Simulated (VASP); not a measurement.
These are PBE GGA, VASP's PBE PAW potentials (set 64) (plane waves; VASP 6.6.1) values and carry that method's errors.

VASP ran on this input.

POSCAR:
```
WSi2
1
   -1.5995660000     1.6183030000     3.9922270000
    1.5995660000    -1.6183030000     3.9922270000
    1.5995660000     1.6183030000    -3.9922270000
Si W
2 1
Direct
  0.6650000000   0.6650000000   0.0000000000
  0.3350000000   0.3350000000   0.0000000000
 -0.0000000000   0.0304320000   0.0304320000
```

**KPOINTS**
```
kpoints
0
G
 12 12 12
0 0 0
```

**INCAR**
```
SYSTEM = WSi2
PREC = Accurate
ENCUT = 520
EDIFF = 1E-6
NELM = 100
ALGO = Normal
LREAL = .FALSE.
LASPH = .TRUE.
ISMEAR = 1
SIGMA = 0.1
GGA = PE
LMAXMIX = 6
LWAVE = .FALSE.
LCHARG = .FALSE.
ISIF = 2
```

POTCAR, in this order: Si_GW W_sv (PBE.64 set). Program: vasp_std.

What VASP printed:

OSZICAR:
```
       N       E                     dE             d eps       ncg     rms          rms(c)
DAV:   1     0.126829031252E+03    0.12683E+03   -0.11299E+04  9285   0.149E+03
DAV:   2    -0.206641179248E+02   -0.14749E+03   -0.14536E+03 10283   0.364E+02
DAV:   3    -0.255448553852E+02   -0.48807E+01   -0.47902E+01 11546   0.577E+01
DAV:   4    -0.256334414373E+02   -0.88586E-01   -0.88472E-01 11189   0.911E+00
DAV:   5    -0.256369166462E+02   -0.34752E-02   -0.34747E-02 13315   0.159E+00    0.240E+01
DAV:   6    -0.248616817087E+02    0.77523E+00   -0.48122E+00 10269   0.161E+01    0.774E+00
DAV:   7    -0.247723981844E+02    0.89284E-01   -0.36974E-01 11312   0.375E+00    0.430E+00
DAV:   8    -0.247468786362E+02    0.25520E-01   -0.53527E-02 13163   0.212E+00    0.261E-01
DAV:   9    -0.247461141135E+02    0.76452E-03   -0.24460E-03 11900   0.399E-01    0.152E-01
DAV:  10    -0.247460853033E+02    0.28810E-04   -0.42324E-04 11710   0.192E-01    0.211E-02
DAV:  11    -0.247460833984E+02    0.19049E-05   -0.41838E-05 10990   0.587E-02    0.418E-03
DAV:  12    -0.247460832323E+02    0.16608E-06   -0.37992E-06  9440   0.157E-02
   1 F= -.24746083E+02 E0= -.24746157E+02  d E =0.221522E-03
```

### OUTCAR
```
------------------------ aborting loop because EDIFF is reached ----------------------------------------
  FORCE on cell =-STRESS in cart. coord.  units (eV):
  Direction    XX          YY          ZZ          XY          YZ          ZX
  --------------------------------------------------------------------------------------
  Total        0.7729083     -0.0171277     -1.5071534      0.0000000      0.0000000      0.0000000
  in kB       29.9572078     -0.6638556    -58.4158668      0.0000000      0.0000000      0.0000000
  external PRESSURE =      -9.7075049 kB  Pullay stress =       0.0000000 kB
  volume of cell :       41.34
      direct lattice vectors                 reciprocal lattice vectors
    -1.599566000  1.618303000  3.992227000     0.000000000  0.308965626  0.125243379
     1.599566000 -1.618303000  3.992227000     0.312584789  0.000000000  0.125243379
     1.599566000  1.618303000 -3.992227000     0.312584789  0.308965626  0.000000000
 POSITION                                       TOTAL-FORCE (eV/Angst)
 -----------------------------------------------------------------------------------
      0.00000      0.00000      5.30966         0.494569      0.000000      0.112032
      0.00000      0.00000      2.67479         0.494569     -0.000000     -0.112032
      0.09736      0.00000      0.00000        -0.989138      0.000000      0.000000
 -----------------------------------------------------------------------------------
    total drift:                                0.000159      0.000000      0.000000
  FREE ENERGIE OF THE ION-ELECTRON SYSTEM (eV)
  ---------------------------------------------------
  free  energy   TOTEN  =       -24.7460832323 eV

  energy  without entropy=      -24.7463047545  energy(sigma->0) =      -24.74615707
```
(Selected blocks of OUTCAR.)

The compound is WSi2 in a distorted MoSi2 type structure: the tetragonal cell is strained to an orthorhombic one, and the W atom is moved off its symmetric site along x, which gives the large forces. The cell was not relaxed at this level. The run is one of a series of settings (ENCUT = 520, POTCAR Si_GW W_sv (PBE.64 set) against the base run), some of them coarse on purpose.
